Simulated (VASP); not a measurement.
# Na3TeBr (Pm-3m) in VASP: notebook, part 2 of 2

VASP 6.6.1. The steps go on from the part before.

### Step 4. Relaxation of cell and atoms, PBEsol

This run uses another cell than the first one, of 38.16 Å³/atom.

INCAR reads:

```
SYSTEM = Na3TeBr
PREC = Accurate
ENCUT = 500
EDIFF = 1E-7
ISMEAR = 0
SIGMA = 0.02
LREAL = .FALSE.
LASPH = .TRUE.
NELM = 120
ALGO = Normal
ISIF = 3
LWAVE = .FALSE.
LCHARG = .FALSE.
GGA = PS
IBRION = 2
NSW = 60
EDIFFG = -0.01
GGA_COMPAT = .FALSE.
NELMIN = 4
```

KPOINTS reads:

```
Automatic mesh
0
G
  3 3 3
  0 0 0
```

POSCAR reads:

```
Na3TeBr
1.0
    5.7567560468      0.0000000000      0.0000000000
    0.0000000000      5.7567560468      0.0000000000
    0.0000000000      0.0000000000      5.7567560468
Br Te Na
1 1 3
Direct
    0.0000000000      0.0000000000      0.0000000000
    0.5000000000      0.5000000000      0.5000000000
    0.5000000000      0.5000000000      0.0000000000
    0.0000000000      0.5000000000      0.5000000000
    0.5000000000      0.0000000000      0.5000000000
```

Potentials or basis: VASP PAW PBE potentials, release 64 (Br, Te, Na_pv).

Started as:

```
cat potpaw_PBE.64/Br/POTCAR potpaw_PBE.64/Te/POTCAR potpaw_PBE.64/Na_pv/POTCAR > POTCAR
mpirun -np 1 vasp_std > vasp.out
```

OUTCAR:

```text
SYSTEM = Na3TeBr
   PREC = Accurate
   ENCUT = 500
   EDIFF = 1E-7
   ISMEAR = 0
   LREAL = .FALSE.
   LASPH = .TRUE.
   NELM = 120
   ISIF = 3
   GGA = PS
   IBRION = 2
   NSW = 60
   EDIFFG = -0.01
   NELMIN = 4

 ion  position               nearest neighbor table
   1  0.000  0.000  0.000-
   2  0.500  0.500  0.500-   3 2.88   4 2.88   5 2.88   3 2.88   5 2.88   4 2.88
   3  0.500  0.500  0.000-   2 2.88   2 2.88
   4  0.000  0.500  0.500-   2 2.88   2 2.88
   5  0.500  0.000  0.500-   2 2.88   2 2.88

  LATTYP: Found a simple cubic cell.
 ALAT       =     5.7567560468

  Lattice vectors:

 A1 = (   5.7567560468,   0.0000000000,   0.0000000000)
 A2 = (   0.0000000000,   5.7567560468,   0.0000000000)
 A3 = (   0.0000000000,   0.0000000000,   5.7567560468)

Analysis of symmetry for initial positions (statically):
=====================================================================
 Subroutine PRICEL returns:
 Original cell was already a primitive cell.

 Routine SETGRP: Setting up the symmetry group for a
 simple cubic supercell.

 Subroutine GETGRP returns: Found 48 space group operations
 (whereof 48 operations were pure point group operations)
 out of a pool of 48 trial point group operations.

The static configuration has the point symmetry O_h .

Analysis of symmetry for dynamics (positions and initial velocities):
=====================================================================
 Subroutine PRICEL returns:
 Original cell was already a primitive cell.

 Routine SETGRP: Setting up the symmetry group for a
 simple cubic supercell.

 Subroutine GETGRP returns: Found 48 space group operations
 (whereof 48 operations were pure point group operations)
 out of a pool of 48 trial point group operations.

The dynamic configuration has the point symmetry O_h .

 Subroutine INISYM returns: Found 48 space group operations
 (whereof 48 operations are pure point group operations),
 and found     1 'primitive' translations

----------------------------------------------------------------------------------------

                                     Primitive cell

  volume of cell :     190.7803

  direct lattice vectors                    reciprocal lattice vectors
     5.756756047  0.000000000  0.000000000     0.173708942  0.000000000  0.000000000
     0.000000000  5.756756047  0.000000000     0.000000000  0.173708942  0.000000000
     0.000000000  0.000000000  5.756756047     0.000000000  0.000000000  0.173708942

  length of vectors
     5.756756047  5.756756047  5.756756047     0.173708942  0.173708942  0.173708942

  position of ions in fractional coordinates (direct lattice)
     0.000000000  0.000000000  0.000000000
     0.500000000  0.500000000  0.500000000
     0.500000000  0.500000000  0.000000000
     0.000000000  0.500000000  0.500000000
     0.500000000  0.000000000  0.500000000

  ion indices of the primitive-cell ions
   primitive index   ion index
                 1           1
                 2           2
                 3           3
                 4           4
                 5           5

----------------------------------------------------------------------------------------

 KPOINTS: Automatic mesh

Automatic generation of k-mesh.
 Grid dimensions read from file:
 generate k-points for:    3    3    3

 Generating k-lattice:

  Cartesian coordinates                     Fractional coordinates (reciprocal lattice)
     0.057902981  0.000000000  0.000000000     0.333333333  0.000000000  0.000000000
     0.000000000  0.057902981  0.000000000     0.000000000  0.333333333  0.000000000
     0.000000000  0.000000000  0.057902981     0.000000000  0.000000000  0.333333333

  Length of vectors
     0.057902981  0.057902981  0.057902981

  Shift w.r.t. Gamma in fractional coordinates (k-lattice)
     0.000000000  0.000000000  0.000000000

 Subroutine IBZKPT returns following result:
 ===========================================

 Found      4 irreducible k-points:

 Following reciprocal coordinates:
            Coordinates               Weight
  0.000000  0.000000  0.000000      1.000000
  0.333333  0.000000  0.000000      6.000000
  0.333333  0.333333  0.000000     12.000000
  0.333333  0.333333  0.333333      8.000000
   k-points           NKPTS =      4   k-points in BZ     NKDIM =      4   number of bands    NBANDS=     21
   number of dos      NEDOS =    301   number of ions     NIONS =      5
   total plane-waves  NPLWV =  74088
   dimension x,y,z NGX =    42 NGY =   42 NGZ =   42
   dimension x,y,z NGXF=    84 NGYF=   84 NGZF=   84
   ions per type =               1   1   3
   NGX,Y,Z   is equivalent  to a cutoff of  12.13, 12.13, 12.13 a.u.
   NGXF,Y,Z  is equivalent  to a cutoff of  24.26, 24.26, 24.26 a.u.
 SYSTEM =  Na3TeBr
   PREC   = accura    normal or accurate (medium, high low for compatibility)
   ISTART =      0    job   : 0-new  1-cont  2-samecut
   ICHARG =      2    charge: 1-file 2-atom 10-const
   ISPIN  =      1    spin polarized calculation?
   LNONCOLLINEAR =      F non collinear calculations
   LSORBIT =      F    spin-orbit coupling
   LASPH  =      T    aspherical Exc in radial PAW
   ENCUT  =  500.0 eV  36.75 Ry    6.06 a.u.  10.50 10.50 10.50*2*pi/ulx,y,z
   NELM   =    120;   NELMIN=  4; NELMDL= -5     # of ELM steps
   EDIFF  = 0.1E-06   stopping-criterion for ELM
   LREAL  =      F    real-space projection
   EDIFFG = -.1E-01   stopping-criterion for IOM
   NSW    =     60    number of steps for IOM
   IBRION =      2    ionic relax: 0-MD 1-quasi-New 2-CG
   NFREE  =      1    steps in history (QN), initial steepest desc. (CG)
   ISIF   =      3    stress and relaxation
   ISYM   =      2    0-nonsym 1-usesym 2-fastsym
   POTIM  = 0.5000    time-step for ionic-motion
   TEBEG  =    0.0;   TEEND  =   0.0 temperature during run
   PSTRESS=    0.0 pullay stress
   NELECT =      34.0000    total number of electrons
   NUPDOWN=      -1.0000    fix difference up-down
   EMIN   =  10.00;   EMAX   =-10.00  energy-range for DOS
   EFERMI =   0.00;   METHOD = LEGACY
   ISMEAR =     0;   SIGMA  =   0.02  broadening in eV -4-tet -1-fermi 0-gaus
   EFERMI_NEDOS =   21; number of points for ismear=-14 and -15
   IALGO  =     38    algorithm
   IMIX   =      4    mixing-type and parameters
     AMIX     =   0.40;   BMIX     =  1.00
     AMIX_MAG =   1.60;   BMIX_MAG =  1.00
  volume/ion in A,a.u.               =      38.16       257.49
  Fermi-wavevector in a.u.,A,eV,Ry     =   0.921276  1.740960 11.547949  0.848750
  Thomas-Fermi vector in A             =   2.046675
   LORBIT       =      0    0 simple, 1 ext, 2 COOP (PROOUT), +10 PAW based schemes
   GGA     = PS    functional components
   LHFCALC =     F    Hartree Fock is set to
   AEXX    =    0.0000 exact exchange contribution
   IVDW    =     0    specifies the selected vdW correction
   LEPSILON=     F    determine dielectric tensor
   LRPA    =     F    only Hartree local field effects (RPA)
 conjugate gradient relaxation of ions
 non-spin polarized calculation
 Gauss-broadening in eV      SIGMA  =   0.02
  energy-cutoff  :      500.00
  volume of cell :      190.78
 maximum number of plane-waves:      4945
 NGX is ok and might be reduce to    42
   NGX = 21   NGY = 21   NGZ = 21

 number of electron      34.0000025 magnetization

 Free energy of the ion-electron system (eV)
  ---------------------------------------------------
  ext. energy  EPLUGINS =         0.00000000
  ---------------------------------------------------
  free energy    TOTEN  =       -14.11492785 eV

  energy without entropy =      -14.11492785  energy(sigma->0) =      -14.11492785

 E-fermi :  -0.8352     XC(G=0):  -6.6897

 val. band max:       -1.0067295679   @ k =   0.0000   0.0000   0.0000
 cond. band min:       1.3708485517   @ k =   0.0000   0.0000   0.0000
 fundamental gap:      2.3775781196
 Fermi energy:        -0.8352092962

 k-point     1 :       0.0000    0.0000    0.0000
  band No.  band energies     occupation
      1     -23.7176      2.00000
      2     -23.7176      2.00000
      3     -23.7176      2.00000
      4     -23.7154      2.00000
      5     -23.7154      2.00000
      6     -23.7154      2.00000
[... 85 lines left out ...]
     20       4.1773      0.00000
     21       4.2926      0.00000

------------------------ aborting loop because EDIFF is reached ----------------------------------------

  FORCE on cell =-STRESS in cart. coord.  units (eV):
  Direction    XX          YY          ZZ          XY          YZ          ZX
  --------------------------------------------------------------------------------------
  -------------------------------------------------------------------------------------
  Total        0.0458779      0.0458779      0.0458779      0.0000000     -0.0000000      0.0000000
  in kB        0.3852834      0.3852834      0.3852834      0.0000000     -0.0000000      0.0000000
  external PRESSURE =       0.3852834 kB  Pullay stress =       0.0000000 kB

 VOLUME and BASIS-vectors are now :
 -----------------------------------------------------------------------------
  energy-cutoff  :      500.00
  volume of cell :      190.78
      direct lattice vectors                 reciprocal lattice vectors
     5.756756047  0.000000000  0.000000000     0.173708942  0.000000000  0.000000000
     0.000000000  5.756756047  0.000000000     0.000000000  0.173708942  0.000000000
     0.000000000  0.000000000  5.756756047     0.000000000  0.000000000  0.173708942

 POSITION                                       TOTAL-FORCE (eV/Angst)
 -----------------------------------------------------------------------------------
      0.00000      0.00000      0.00000         0.000000      0.000000      0.000000
      2.87838      2.87838      2.87838         0.000000      0.000000      0.000000
      2.87838      2.87838      0.00000         0.000000      0.000000      0.000000
      0.00000      2.87838      2.87838         0.000000      0.000000      0.000000
      2.87838      0.00000      2.87838         0.000000      0.000000      0.000000
 -----------------------------------------------------------------------------------
    total drift:                                0.000000     -0.000000     -0.000000

  FREE ENERGIE OF THE ION-ELECTRON SYSTEM (eV)
  ---------------------------------------------------
  free  energy   TOTEN  =       -14.1149278529 eV

  energy  without entropy=      -14.1149278529  energy(sigma->0) =      -14.11492785

 reached required accuracy - stopping structural energy minimisation
```

OSZICAR:

```text
N       E                     dE             d eps       ncg     rms          rms(c)
DAV:   1     0.258523742128E+03    0.25852E+03   -0.15670E+04   176   0.144E+03
DAV:   2     0.195515424081E+02   -0.23897E+03   -0.23222E+03   183   0.354E+02
DAV:   3    -0.133825067718E+02   -0.32934E+02   -0.32338E+02   204   0.122E+02
DAV:   4    -0.149648083431E+02   -0.15823E+01   -0.15781E+01   183   0.208E+01
DAV:   5    -0.149929618094E+02   -0.28153E-01   -0.28147E-01   235   0.409E+00    0.334E+00
DAV:   6    -0.142130569956E+02    0.77990E+00   -0.11765E+00   173   0.527E+00    0.202E+00
DAV:   7    -0.140930713937E+02    0.11999E+00   -0.53439E-01   207   0.320E+00    0.128E+00
DAV:   8    -0.141124048707E+02   -0.19333E-01   -0.33619E-02   194   0.148E+00    0.223E-01
DAV:   9    -0.141134598214E+02   -0.10550E-02   -0.39802E-03   206   0.461E-01    0.150E-01
DAV:  10    -0.141148012426E+02   -0.13414E-02   -0.25404E-03   199   0.245E-01    0.439E-02
DAV:  11    -0.141148587631E+02   -0.57520E-04   -0.45223E-04   188   0.125E-01    0.521E-02
DAV:  12    -0.141149174835E+02   -0.58720E-04   -0.10552E-04   183   0.591E-02    0.154E-02
DAV:  13    -0.141149262047E+02   -0.87212E-05   -0.93456E-06   196   0.174E-02    0.554E-03
DAV:  14    -0.141149276989E+02   -0.14943E-05   -0.45718E-06   161   0.112E-02    0.336E-03
DAV:  15    -0.141149278331E+02   -0.13421E-06   -0.44455E-07   161   0.564E-03    0.235E-03
DAV:  16    -0.141149278529E+02   -0.19733E-07   -0.60486E-08    99   0.161E-03
   1 F= -.14114928E+02 E0= -.14114928E+02  d E =-.141149E+02
```

Run time: 44 s. Hardware: 1 thread of Intel Xeon 8259CL, shared host; peak memory 0.25 GiB.

Results:

```yaml
Free_energy: -14.1149 eV
Pressure_after_relaxing: 0.0 GPa
Band_gap_on_the_k_mesh: 2.38 eV
```

Final structure:
```
CELL_PARAMETERS angstrom
5.75676 0.00000 0.00000
0.00000 5.75676 0.00000
0.00000 0.00000 5.75676
ATOMIC_POSITIONS crystal
Br 0.00000 0.00000 0.00000
Te 0.50000 0.50000 0.50000
Na 0.50000 0.50000 0.00000
Na 0.00000 0.50000 0.50000
Na 0.50000 0.00000 0.50000
```

Levels at points of the mesh, in eV from the valence-band top:
```tsv
k point	band 14	band 15	band 16	band 17	band 18	band 19	band 20	band 21
(0.00, 0.00, 0.00)	-0.80	0.00	0.00	0.00	2.38	4.50	4.50	7.08
```

Caveat: the relaxation stopped at its first step, so nothing moved; the PAW data sets were made with another functional, which shifts forces and pressure a little; spin-orbit coupling is left out, which moves the levels of the heavy elements.

### Step 5. Overview

```csv
task,cell,gap on the mesh (eV),pressure (GPa)
single point,"a = 5.785 Å, 5 atoms",2.36,-0.2
relaxation of cell and atoms,"relaxed from a = 5.340 Å, 5 atoms",2.38,0.0
relaxation of cell and atoms,"relaxed from a = 5.757 Å, 5 atoms",2.38,0.0
```

Alike in all rows: level PBEsol; potentials or basis VASP PAW PBE potentials, release 64 (Br, Te, Na_pv); no spin polarisation; k mesh 3 × 3 × 3; cutoff (eV) 500; smearing gaussian 0.02 eV.

Caveats: the PAW data sets were made with another functional, which shifts forces and pressure a little; spin-orbit coupling is left out, which moves the levels of the heavy elements; the volume moved by over 15 % at a fixed basis, so the end points are rough (at least some runs); the relaxation stopped at its first step, so nothing moved (at least some runs).

Total energies depend on the potentials used, so only differences within one code and one set of settings carry meaning.
